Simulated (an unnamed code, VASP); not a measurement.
# SnS2 in two plane-wave programs, part 2 of 3

Wanted: the spread between two codes on one cell, functional and k mesh. The cell is taken from a series of runs on this material, whose earlier steps may have relaxed, scaled, displaced or heated it; both programs get it as it stands.

VASP 6.6.1 and the unnamed code.

So far: Set-up; VASP: zone-centre phonons, PBE, pair 1.

## Step 3: unnamed code: zone-centre phonons, PBE, pair 1

Level of this step: the unnamed code beside VASP: Kohn-Sham DFT, plane waves, PBE (unnamed code).

The unnamed code runs on its PAW soft_1 files.

The same cell, functional and mesh now go to the unnamed code, which takes its cutoff from its data sets.

input.yaml reads:

```yaml
crystal:
  lattice:
    - [3.5904314562, 0.0, 0.0]
    - [-1.7952157281, 3.1094048516, 0.0]
    - [0.0, 0.0, 29.504]
  atoms:
    - { symbol: Sn, position: [0.0, 0.0, 0.3389370933] }
    - { symbol: S, position: [0.3333333333, 0.6666666667, 0.3903284857] }
    - { symbol: S, position: [0.6666666667, 0.3333333333, 0.2875457009] }
  periodic: [true, true, false]
kpoints:
  mp_grid: { grid: [9, 9, 1] }
hamiltonian:
  xc: pbe
  pseudopotentials: { kind: paw, paw: { folder: soft_1 } }
scf:
  occupations: { method: fixed }
output:
  eigenvalues: true
phonons:
  method: dfpt
```

Launch:

```sh
> dft run input.yaml --threads 4 --pin off --max-ram 16384MiB --backend cpu --events-out ev --progress --plain --runs-dir out
```

Numbers of over 12 decimals in the logs are rounded to 6 here.

Log:

```text
Warning: crystal.symmetry: narrowed to the stabiliser of the run's FFT grids — unitary ops 12 → 6. A phonons.method: dfpt run fills in the rows of the dynamical matrix that it does not solve by its symmetry operations, which is exact only for operations that map its FFT grids onto themselves: filled in by any other, the frequencies could depend on the order in which like atoms are typed, or, by more than the grids' own error, on where the crystal sits among the grids' points. Excluded: 6 operations. The run can therefore solve more perturbations, solve them on more k-points, or both, and cost more. [rest of the remark cut]
Engine: dft, aarch64-unknown-linux-gnu
Pseudopotentials: kind: paw
Pseudopotential: Sn, paw, valence charge 14, recommended cutoff 420 eV (normal), soft_1/Sn.paw
Pseudopotential: S, paw, valence charge 6, recommended cutoff 420 eV (normal), soft_1/S.paw
Functional definition: PBE
  parameter kappa = 0.804
  parameter beta = 0.066725
  exchange = pbe_x(kappa = kappa, mu = beta*pi^2/3)
  correlation = pbe_c(beta = beta)
Crystal: 3 atoms, lattice volume = 329.386 Å³
Basis set: ecut = 420 eV, 6321 PW (Γ), exchange–correlation on 48×48×400 points (8 copies of the dense FFT grid, shifted against one another)
Bands: 17, of which v1, the nominal top of the filled ones, is band 13 counted from 1 (12 counted from 0)
Symmetry: 12 space group operations
k-points: 25 of 81 (irreducible under 2 space group operations, time reversal used)
Non-local potential: Sn, projectors of the file, l = 0: 2, l = 1: 2, l = 2: 2, l = 3: 1
Non-local potential: S, projectors of the file, l = 0: 2, l = 1: 2, l = 2: 1
PAW form: soft (Blöchl's): semilocal exchange-correlation on the pseudo side does not see the compensation charge
PAW one-centre angular grid: Sn, 590 points (default); XC on 64 Gauss nodes
PAW one-centre angular grid: S, 110 points (default); XC on 64 Gauss nodes
Initial density: superposition of atomic densities (neutral atoms: chi_scale 0, normalization atom)
Initial wavefunctions: pseudopotential atomic-orbital guess
Functional: x = pbe(κ = 0.804, μ = 0.219515), c = pbe(β = 0.066725)
SCF iter   1: F=—  HF=-7830.002886 eV  |F-HF|=—  |Δ(HF+E_count)|=         —  Δρ=1.84e-2  dr2=1.73e0  ethr=3.10e-3  ⟨swp⟩=8.2  Hψ=2811  notcnv=0  defer=44
preconditioner: auto → none  [insulator: Δε(μ)=2.032 eV  Ē_g=15.713 eV  n_scr=16 (ndim 8)  ℏωp=10.4 eV  f_vac=0.760  ε∞_Penn≈1.4]
SCF iter   2: F=—  HF=-7829.576901 eV  |F-HF|=—  |Δ(HF+E_count)|=   4.26e-1  Δρ=8.57e-3  dr2=3.95e-1  ethr=3.10e-3  ⟨swp⟩=5.1  Hψ=1388  notcnv=0  defer=42
SCF iter   3: F=—  HF=-7829.501477 eV  |F-HF|=—  |Δ(HF+E_count)|=   7.54e-2  Δρ=4.48e-3  dr2=7.38e-2  ethr=1.52e-3  ⟨swp⟩=4.6  Hψ=946  notcnv=0  defer=47
SCF iter   4: F=—  HF=-7829.493412 eV  |F-HF|=—  |Δ(HF+E_count)|=   8.06e-3  Δρ=1.91e-3  dr2=8.27e-3  ethr=2.84e-4  ⟨swp⟩=3.9  Hψ=995  notcnv=0  defer=48
SCF iter   5: F=—  HF=-7829.493373 eV  |F-HF|=—  |Δ(HF+E_count)|=   3.98e-5  Δρ=3.96e-4  dr2=3.37e-4  ethr=3.18e-5  ⟨swp⟩=3.7  Hψ=753  notcnv=0  defer=49
SCF iter   6: F=—  HF=-7829.493470 eV  |F-HF|=—  |Δ(HF+E_count)|=   9.78e-5  Δρ=6.40e-5  dr2=9.97e-6  ethr=1.30e-6  ⟨swp⟩=2.9  Hψ=913  notcnv=0  defer=49
SCF iter   7: F=—  HF=-7829.493477 eV  |F-HF|=—  |Δ(HF+E_count)|=   6.54e-6  Δρ=2.86e-5  dr2=3.09e-6  ethr=3.84e-8  ⟨swp⟩=3.3  Hψ=969  notcnv=0  defer=49
SCF iter   8: F=—  HF=-7829.493474 eV  |F-HF|=—  |Δ(HF+E_count)|=   3.11e-6  Δρ=1.12e-5  dr2=4.28e-7  ethr=1.19e-8  ⟨swp⟩=2.5  Hψ=764  notcnv=0  defer=49
SCF iter   9: F=—  HF=-7829.493457 eV  |F-HF|=—  |Δ(HF+E_count)|=   1.67e-5  Δρ=1.81e-6  dr2=1.16e-8  ethr=1.65e-9  ⟨swp⟩=2.5  Hψ=874  notcnv=0  defer=49
SCF iter  10: F=—  HF=-7829.493457 eV  |F-HF|=—  |Δ(HF+E_count)|=   4.51e-9  Δρ=1.72e-7  dr2=2.04e-10  ethr=4.47e-11  ⟨swp⟩=3.3  Hψ=994  notcnv=0  defer=49
SCF iter  11: F=-7829.493457 eV  HF=-7829.493457 eV  |F-HF|=1.00e-11  |Δ(HF+E_count)|=  3.18e-11  Δρ=9.05e-8  dr2=2.11e-11  ethr=1.00e-12  ⟨swp⟩=26.7  Hψ=5527  notcnv=0
SCF 1 converged in 11 iterations: F = -7829.493457 eV  dr2 = 2.11e-11
  greatest PAW one-centre occupation: 0.993 electrons in one spin orbital (limit 2), on the Sn atom at site 0 (counted from 0), in its partial waves of l = 2
DFPT response loops at Γ: preconditioner auto → none (the input reference at scf.mixing.eps_inf says where Resta's filter doesn't serve); β = 0.50; Broyden in place of MSR1
SCF converged after 11 iterations
Free energy (F): -7829.493457 eV
Harris-Foulkes:  -7829.493457 eV  (|F-HF|=1.00e-11)
Internal energy: -7829.493457 eV  (E = F + TS)
E sigma→0 (E₀):  -7829.493457 eV
Fermi energy:    -6.571545 eV
--- Per-component energies (eV) ---
  E_band       = -457.942323
  E_kinetic    = 379.711994
  E_local      = -34411.944766  (includes V_loc(G=0)·N_el)
  E_nonlocal   = 214.538329
  E_hartree    = 16975.382440
  E_xc         = -302.583452
  E_vxc        = -244.416812  (∫ρ·V_xc dr)
  E_paw        = -5589.218894  (= ΣΔE_a)
  E_vpaw       = -346.596404  (= ΣTr[D̂ρ^β])
  E_aug_tail   = 0.000299  (compensation charges beyond the density's cutoff)
  E_ewald      = 14904.620592
  E_smearing   = -0.000000  (= −TS)
  E_closure    = -0.000000  (closes the sum)
  Σ components = -7829.493457   (vs F -7829.493457, Δ=0.00e0)
--- Band table (eV; the first three rows and the last of 25) ---
  k-point 0: bands = [... 9 lower, -7.0107, -7.0107, -6.6288, -6.6288, -3.9863, -2.5658, -0.9863, -0.9863]
  k-point 1: bands = [... 9 lower, -7.7119, -7.3664, -7.1990, -6.5715, -3.5673, -1.9623, -1.2198, -0.6978]
  k-point 2: bands = [... 9 lower, -8.2576, -7.9630, -7.5214, -6.6479, -3.7597, -1.6976, -0.5386, -0.1921]
  k-point 24: bands = [... 9 lower, -9.7924, -8.6776, -7.8464, -7.0791, -3.8669, -1.1413, -0.5016, 0.2899]
--- Phonons (Γ-DFPT): 6 representative perturbations + reference, on 25 of 81 k-points (Σ response iterations 30) ---
  ASR residual: 2.971e-4 → 0.000e0 eV/Å²; symmetrization residual: 8.841e-6 eV/Å²
  The last average, over the group as it would stand without the narrowing to the FFT grids, took up to 1.747e-6 eV/Å² of the zone centre's force constants
  ASR residual per site (eV/Å²): 2.97e-4 1.10e-4 1.12e-4
  Γ frequencies (cm⁻¹): 0.00 0.00 0.00 190.57 190.57 206.45 206.45 312.13 364.16
  non-analytic LO–TO correction: not included (Born effective charges unavailable; polar crystals: no LO–TO splitting at Γ)
```

Run time: 24 s. Hardware: 4 threads of Arm Neoverse V2, shared host; peak memory 0.93 GiB.

In the SCF lines HF is the Harris–Foulkes energy and dr2 the Hartree energy of the density residual, in eV; the loop may stop once dr2 is under the threshold and the program's other checks hold. Hψ counts applications of the Hamiltonian.

## Step 4: Differences

Known differences besides the potentials themselves: fixed occupations in the unnamed code, narrow Gaussian smearing in VASP; the unnamed code cuts the interaction across the vacuum, VASP repeats the sheet without a dipole correction; the cutoff is 420 eV in the unnamed code and 500 eV in VASP. Total energies have different zeros and are not compared.

Compared:

```tsv
quantity	unnamed code	VASP	difference
optical mode 1 to 2 (cm⁻¹)	190.6	189.4	+0.62 %
optical mode 3 to 4 (cm⁻¹)	206.4	204.5	+0.97 %
optical mode 5 (cm⁻¹)	312.1	312.4	-0.08 %
optical mode 6 (cm⁻¹)	364.2	364.5	-0.09 %
```

Modes are paired by rising frequency, not by their patterns, so a pair may set unlike modes beside each other; they are those without the splitting of longitudinal modes. Where the cell holds vacuum, a pressure given here is an average over it and none of the material.

## Step 5: unnamed code: zone-centre phonons, PBE, pair 2

Second derivatives magnify differences that forces hide, and they need a tight electronic threshold.

The cell is taken from a series of runs on this material, whose earlier steps may have relaxed, scaled, displaced or heated it; both programs get it as it stands.

input.yaml, the sections that differ from step 3:

```yaml
crystal:
  lattice:
    - [3.5904314562, 0.0, 0.0]
    - [-1.7952157281, 3.205572012, 0.0]
    - [0.0, 0.0, 29.504]
  atoms:
    - { symbol: Sn, position: [0.0, 0.0, 0.3389370933] }
    - { symbol: S, position: [0.3327271341, 0.6654542682, 0.3896946792] }
    - { symbol: S, position: [0.6672728659, 0.3345457318, 0.2881795074] }
  periodic: [true, true, false]
# kpoints, hamiltonian, scf, output, phonons: as in step 3
```

Log:

```text
[...]
Crystal: 3 atoms, lattice volume = 339.573 Å³
Basis set: ecut = 420 eV, 6557 PW (Γ), exchange–correlation on 60×60×400 points (8 copies of the dense FFT grid, shifted against one another)
Bands: 17, of which v1, the nominal top of the filled ones, is band 13 counted from 1 (12 counted from 0)
Symmetry: 4 space group operations
[...]
k-point 2: bands = [... 9 lower, -8.3249, -7.9542, -7.4310, -6.6600, -3.8903, -1.7265, -0.7619, -0.2581]
  k-point 24: bands = [... 9 lower, -9.8009, -8.6186, -7.8009, -7.0884, -4.0949, -1.1729, -0.5769, -0.0644]
[...]
ASR residual: 2.146e-4 → 0.000e0 eV/Å²; symmetrization residual: 6.175e-6 eV/Å²
[...]
ASR residual per site (eV/Å²): 8.55e-5 2.15e-4 2.12e-4
  Γ frequencies (cm⁻¹): 0.00 0.00 0.00 186.14 191.27 192.25 207.49 303.73 353.94
[...]
[key lines of the parts left out:]
SCF converged after 10 iterations
Free energy (F): -7829.530467 eV
Fermi energy:    -6.628830 eV
```

Wall time 32 s (4 threads of Arm Neoverse V2, shared host); peak memory 1 GiB.

## Step 6: VASP: zone-centre phonons, PBE, pair 2

The same cell, functional and mesh now go to VASP, with its own data sets.

INCAR reads:

```
SYSTEM = SnS2
PREC = Accurate
ENCUT = 500
EDIFF = 1E-08
NELM = 120
ISMEAR = 0
SIGMA = 0.01
LREAL = .FALSE.
ALGO = Normal
GGA = PE
NBANDS = 19
LORBIT = 11
LWAVE = .FALSE.
LCHARG = .FALSE.
ISIF = 2
IBRION = 8
LASPH = .TRUE.
GGA_COMPAT = .FALSE.
EFERMI = MIDGAP
NELMDL = -8
KPAR = 2
```

POSCAR reads:

```
SnS2
1.0
    3.5904314562      0.0000000000      0.0000000000
   -1.7952157281      3.2055720120      0.0000000000
    0.0000000000      0.0000000000     29.5040000000
Sn S
1 2
Direct
    0.0000000000      0.0000000000      0.3389370933
    0.3327271341      0.6654542682      0.3896946792
    0.6672728659      0.3345457318      0.2881795074
```

KPOINTS reads:

```
Automatic mesh
0
Gamma
9 9 1
0 0 0
```

Potentials, in the order of the species: Sn_d and S (PBE family, release 64).

Launch:

```sh
> mpirun -np 2 vasp_std
```

Log:

```text
[... set-up lines as in an earlier step ...]
 entering main loop
       N       E                     dE             d eps       ncg     rms          rms(c)
DAV:   1     0.183967506605E+03    0.18397E+03   -0.10578E+04  1150   0.102E+03
DAV:   2     0.992240400814E+01   -0.17405E+03   -0.16886E+03  1271   0.222E+02
DAV:   3    -0.130647318952E+02   -0.22987E+02   -0.22922E+02  1247   0.925E+01
DAV:   4    -0.136905776550E+02   -0.62585E+00   -0.62508E+00  1363   0.186E+01
[...]
DAV:  27    -0.131888762993E+02   -0.11232E-06   -0.57542E-10  1067   0.120E-04    0.300E-05
DAV:  28    -0.131888763445E+02   -0.45216E-07   -0.56646E-11  1047   0.621E-05    0.234E-05
DAV:  29    -0.131888763519E+02   -0.73587E-08    0.22136E-10   987   0.312E-05
   1 F= -.13188876E+02 E0= -.13188876E+02  d E =0.000000E+00
 Linear response reoptimize wavefunctions to high precision
DAV:   1    -0.131888763540E+02   -0.21209E-08    0.24810E-10   992   0.246E-05
DAV:   2    -0.131888763540E+02   -0.14552E-10    0.24896E-10   727   0.883E-06
 Linear response DOF=           6
 Linear response progress:
[...]
RMM:  12    -0.101953845206E+00    0.29691E-07   -0.32823E-08  2059   0.210E-05    0.476E-06
RMM:  13    -0.101953873547E+00   -0.28341E-07   -0.48358E-08  1942   0.226E-05    0.461E-06
RMM:  14    -0.101953870814E+00    0.27330E-08   -0.59925E-09  1957   0.124E-05    0.341E-06
 first order change of Fermi-energy  -0.39457E-01
 force on displaced ion       2 direction 2 :  -0.000  -3.425   0.265
 Linear response progress:
  Degree of freedom:   6/  6
       N       E                     dE             d eps       ncg     rms          rms(c)
RMM:   1    -0.144570862939E+00   -0.14457E+00    0.16393E-03  2207   0.197E+00
RMM:   2    -0.141224019422E+00    0.33468E-02   -0.34494E-03  1827   0.353E-01    0.186E-01
RMM:   3    -0.141042986954E+00    0.18103E-03   -0.38925E-04  1865   0.116E-01    0.757E-02
RMM:   4    -0.141033287569E+00    0.96994E-05   -0.94185E-05  1945   0.554E-02    0.359E-02
[...]
RMM:  15    -0.141037944026E+00   -0.95952E-07   -0.16188E-07  2043   0.711E-05    0.833E-06
RMM:  16    -0.141037985244E+00   -0.41218E-07    0.59196E-08  1950   0.389E-05    0.539E-06
RMM:  17    -0.141037977937E+00    0.73068E-08   -0.23532E-08  1903   0.357E-05    0.212E-06
 first order change of Fermi-energy   0.12675E+00
 force on displaced ion       2 direction 3 :  -0.000   0.260 -10.243
 Linear response finished
```

OUTCAR, selected parts (step 6):

```text
  Total        1.6237543      0.3134931     -0.0462027      0.0000000      0.0037962      0.0000000
  in kB        7.6612181      1.4791273     -0.2179941      0.0000000      0.0179114      0.0000000
  external PRESSURE =       2.9741171 kB  Pullay stress =       0.0000000 kB

 POSITION                                       TOTAL-FORCE (eV/Angst)
 -----------------------------------------------------------------------------------
      0.00000      0.00000     10.00000         0.000000      0.000000      0.000000
     -0.00000      2.13316     11.49755         0.000000      0.001179     -0.007405
      1.79522      1.07241      8.50245         0.000000     -0.001179      0.007405
 -----------------------------------------------------------------------------------
    total drift:                               -0.000000     -0.000000      0.000077

[... 2 further parts left out ...]
```

## Step 7: Side by side

Compared:

```tsv
quantity	unnamed code	VASP	difference
optical mode 1 (cm⁻¹)	186.1	185.1	+0.54 %
optical mode 2 (cm⁻¹)	191.3	190.1	+0.63 %
optical mode 3 (cm⁻¹)	192.2	190.9	+0.70 %
optical mode 4 (cm⁻¹)	207.5	205.8	+0.80 %
optical mode 5 (cm⁻¹)	303.7	304.0	-0.08 %
optical mode 6 (cm⁻¹)	353.9	354.5	-0.15 %
```

Modes are paired by rising frequency, not by their patterns, so a pair may set unlike modes beside each other; they are those without the splitting of longitudinal modes. Where the cell holds vacuum, a pressure given here is an average over it and none of the material.

(Continued in part 3 of 3.)

[Lines on the potential files, build, host, timing and source positions are cut from VASP's logs without a mark.]

[Logs are printed without paths, hosts, clocks, repeated set-up lines and the standing remarks that a program may print on its own settings, such as how far it seeks lower states.]

[Hosts, paths, dates, database ids (printed as entryN), source tags and the programs' standing remarks are cut or masked in the printed files.]

[VASP runs that did not converge can be left out without a line of their own.]
